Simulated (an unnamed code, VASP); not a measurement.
# Cross-check of PtS2 between VASP and the unnamed code, part 3 of 3

Wanted: the spread between two codes on one cell, functional and k mesh. The cell is taken from a series of runs on this material, whose earlier steps may have relaxed, scaled, displaced or heated it; both programs get it as it stands.

VASP 6.6.1 and the unnamed code.

So far: VASP: zone-centre phonons, PBEsol, pair 1; the unnamed code: zone-centre phonons, PBEsol, pair 1; Side by side; the unnamed code: zone-centre phonons, PBEsol, pair 2; VASP: zone-centre phonons, PBEsol, pair 2; Differences.

## 8. The unnamed code: zone-centre phonons, PBEsol, pair 3

Level of this step: the unnamed code beside VASP: Kohn-Sham DFT, plane waves, PBEsol (unnamed code).

Second derivatives magnify differences that forces hide, and they need a tight electronic threshold.

The cell is taken from a series of runs on this material, whose earlier steps may have relaxed, scaled, displaced or heated it; both programs get it as it stands.

input.yaml reads:

```yaml
crystal:
  lattice:
    - [3.571207172, 0.0, 0.0]
    - [-1.785603586, 3.0621347853, 0.0]
    - [0.0, 0.0, 29.504]
  atoms:
    - { symbol: Pt, position: [0.0, 0.0, 0.3389370933] }
    - { symbol: S, position: [0.334374751, 0.668749502, 0.3798300923] }
    - { symbol: S, position: [0.665625249, 0.331250498, 0.2980440943] }
  periodic: [true, true, false]
kpoints:
  mp_grid: { grid: [9, 9, 1] }
hamiltonian:
  xc: pbesol
  pseudopotentials: { kind: paw, paw: { folder: soft_1 }, xc_functional: pbe }
scf:
  occupations: { method: fixed }
output:
  eigenvalues: true
phonons:
  method: dfpt
```

Run with:

```sh
> dft run input.yaml --threads 4 --pin off --max-ram 16384MiB --backend cpu --events-out ev --progress --plain --runs-dir out
```

Numbers of over 12 decimals in the logs are rounded to 6 here.

Log:

```text
[...]
Crystal: 3 atoms, lattice volume = 322.642 Å³
Basis set: ecut = 420 eV, 6253 PW (Γ), exchange–correlation on 48×48×400 points (8 copies of the dense FFT grid, shifted against one another)
Bands: 19, of which v1, the nominal top of the filled ones, is band 15 counted from 1 (14 counted from 0)
Symmetry: 4 space group operations
[...]
k-point 2: bands = [... 11 lower, -8.3423, -6.7433, -6.6115, -6.4299, -4.5799, -3.5147, -0.0456, 0.2911]
  k-point 24: bands = [... 11 lower, -8.5575, -7.9081, -7.5263, -6.4695, -4.4179, -3.8416, 0.4947, 1.0663]
[...]
ASR residual: 1.413e-4 → 0.000e0 eV/Å²; symmetrization residual: 7.663e-6 eV/Å²
[...]
ASR residual per site (eV/Å²): 1.41e-4 1.16e-4 1.15e-4
  Γ frequencies (cm⁻¹): 0.00 0.00 0.00 297.86 300.13 314.73 318.20 325.65 332.93
[...]
[key lines of the parts left out:]
SCF converged after 11 iterations
Free energy (F): -14156.378806 eV
Fermi energy:    -6.385688 eV
```

Elapsed: 42 s, on 4 threads of Arm Neoverse V2, shared host; peak memory 0.95 GiB.

## 9. VASP: zone-centre phonons, PBEsol, pair 3

The same cell, functional and mesh now go to VASP, with its own data sets.

INCAR reads:

```
SYSTEM = PtS2
PREC = Accurate
ENCUT = 500
EDIFF = 1E-08
NELM = 120
ISMEAR = 0
SIGMA = 0.01
LREAL = .FALSE.
ALGO = Normal
GGA = PS
NBANDS = 17
LASPH = .TRUE.
LORBIT = 11
LWAVE = .FALSE.
LCHARG = .FALSE.
ISIF = 2
IBRION = 8
GGA_COMPAT = .FALSE.
EFERMI = MIDGAP
NELMDL = -8
KPAR = 2
```

POSCAR reads:

```
PtS2
1.0
    3.5712071720      0.0000000000      0.0000000000
   -1.7856035860      3.0621347853      0.0000000000
    0.0000000000      0.0000000000     29.5040000000
Pt S
1 2
Direct
    0.0000000000      0.0000000000      0.3389370933
    0.3343747510      0.6687495020      0.3798300923
    0.6656252490      0.3312504980      0.2980440943
```

KPOINTS reads:

```
Automatic mesh
0
Gamma
9 9 1
0 0 0
```

The projector-augmented-wave data sets are Pt and S (PBE family, release 64).

Run with:

```sh
> mpirun -np 2 vasp_std
```

Log:

```text
[... set-up lines as in an earlier step ...]
 entering main loop
       N       E                     dE             d eps       ncg     rms          rms(c)
DAV:   1     0.178195899304E+03    0.17820E+03   -0.68646E+03   850   0.885E+02
DAV:   2     0.237265258081E+01   -0.17582E+03   -0.16498E+03  1442   0.165E+02
DAV:   3    -0.179539107784E+02   -0.20327E+02   -0.20210E+02  1075   0.723E+01
DAV:   4    -0.183161879164E+02   -0.36228E+00   -0.36177E+00  1191   0.116E+01
[...]
DAV:  33    -0.169354149493E+02   -0.10752E-07    0.14080E-10   951   0.436E-05    0.366E-05
DAV:  34    -0.169354149644E+02   -0.15039E-07    0.16031E-10   874   0.254E-05    0.199E-05
DAV:  35    -0.169354149715E+02   -0.71227E-08    0.17785E-10   861   0.193E-05
   1 F= -.16935415E+02 E0= -.16935415E+02  d E =0.000000E+00
 Linear response reoptimize wavefunctions to high precision
DAV:   1    -0.169354149755E+02   -0.39622E-08    0.19955E-10   838   0.195E-05
DAV:   2    -0.169354149755E+02   -0.38199E-10    0.22643E-10   915   0.495E-06
 Linear response DOF=           6
 Linear response progress:
[...]
RMM:  13    -0.971612901954E-01   -0.27222E-07    0.54612E-08  1518   0.431E-05    0.146E-06
RMM:  14    -0.971612918350E-01   -0.16397E-08    0.10816E-07  1550   0.374E-05    0.913E-07
RMM:  15    -0.971612886517E-01    0.31833E-08    0.32422E-08  1471   0.369E-05    0.567E-07
 first order change of Fermi-energy   0.57334E+00
 force on displaced ion       2 direction 2 :   0.000  -9.784  -0.034
 Linear response progress:
  Degree of freedom:   6/  6
       N       E                     dE             d eps       ncg     rms          rms(c)
RMM:   1    -0.144999351365E+00   -0.14500E+00   -0.28375E-03  2012   0.198E+00
RMM:   2    -0.141732607507E+00    0.32667E-02   -0.27718E-03  1408   0.334E-01    0.249E-01
RMM:   3    -0.141503527894E+00    0.22908E-03   -0.28132E-04  1490   0.890E-02    0.151E-01
RMM:   4    -0.141439178156E+00    0.64350E-04   -0.13131E-04  1526   0.657E-02    0.319E-02
[...]
RMM:  14    -0.141499324124E+00   -0.20071E-06   -0.69508E-07  1652   0.154E-04    0.289E-05
RMM:  15    -0.141499433107E+00   -0.10898E-06   -0.13181E-07  1651   0.101E-04    0.132E-05
RMM:  16    -0.141499425576E+00    0.75309E-08   -0.71059E-08  1651   0.743E-05    0.914E-06
 first order change of Fermi-energy  -0.27855E+00
 force on displaced ion       2 direction 3 :  -0.000  -0.029 -11.252
 Linear response finished
```

Hardware: 2 MPI ranks of AMD EPYC 7R43 (Zen 3), shared host.

OUTCAR, selected parts (step 9):

```text
  Total       -0.7352251     -0.2926395     -0.0801179      0.0000000     -0.0005207      0.0000000
  in kB       -3.6509899     -1.4531928     -0.3978505      0.0000000     -0.0025859      0.0000000
  external PRESSURE =      -1.8340111 kB  Pullay stress =       0.0000000 kB

 POSITION                                       TOTAL-FORCE (eV/Angst)
 -----------------------------------------------------------------------------------
      0.00000      0.00000     10.00000         0.000000      0.000000      0.000000
      0.00000      2.04780     11.20651        -0.000000     -0.000163     -0.020870
      1.78560      1.01433      8.79349         0.000000      0.000163      0.020870
 -----------------------------------------------------------------------------------
    total drift:                                0.000000     -0.000000     -0.000016

[... 1 part as in an earlier step ...]

[... 1 further part left out ...]
```

## 10. Differences

What differs besides the data sets and the points named for the pairs above, as far as they apply: the data sets hold 30 valence electrons in the unnamed code (on its PAW soft_1 files) and 22 in VASP. Total energies have different zeros and are not compared.

The two programs side by side:

| quantity | unnamed code | VASP | difference |
| --- | --- | --- | --- |
| optical mode 1 (cm⁻¹) | 297.9 | 297.3 | +0.18 % |
| optical mode 2 (cm⁻¹) | 300.1 | 299.4 | +0.25 % |
| optical mode 3 (cm⁻¹) | 314.7 | 314.9 | -0.06 % |
| optical mode 4 (cm⁻¹) | 318.2 | 318.4 | -0.06 % |
| optical mode 5 (cm⁻¹) | 325.6 | 326.4 | -0.22 % |
| optical mode 6 (cm⁻¹) | 332.9 | 332.8 | +0.05 % |

Modes are paired by rising frequency, not by their patterns, so a pair may set unlike modes beside each other; they are those without the splitting of longitudinal modes. Where the cell holds vacuum, a pressure given here is an average over it and none of the material.

## 11. Outcome

* r.m.s. difference of the optical zone-centre modes, each program's sorted by frequency (zone-centre phonons, PBEsol, pair 1): 0.54 cm⁻¹
* r.m.s. difference of the optical zone-centre modes, each program's sorted by frequency (zone-centre phonons, PBEsol, pair 2): 0.52 cm⁻¹
* r.m.s. difference of the optical zone-centre modes, each program's sorted by frequency (zone-centre phonons, PBEsol, pair 3): 0.49 cm⁻¹

The r.m.s. difference of the optical zone-centre modes, each program's sorted by frequency is 0.54 cm⁻¹ (zone-centre phonons, PBEsol, pair 1). The data sets hold unlike numbers of valence electrons (30 in the unnamed code and 22 in VASP), so part of the differences may come from the potentials. 1 further pair of this series is not shown here. How closely two codes agree says nothing of how well the functional describes the real material.

[Lines on the potential files, build, host, timing and source positions are cut from VASP's logs without a mark.]

[Logs are printed without paths, hosts, clocks, repeated set-up lines and the standing remarks that a program may print on its own settings, such as how far it seeks lower states.]

[Hosts, paths, dates, database ids (printed as entryN), source tags and the programs' standing remarks are cut or masked in the printed files.]

[VASP runs that did not converge can be left out without a line of their own.]
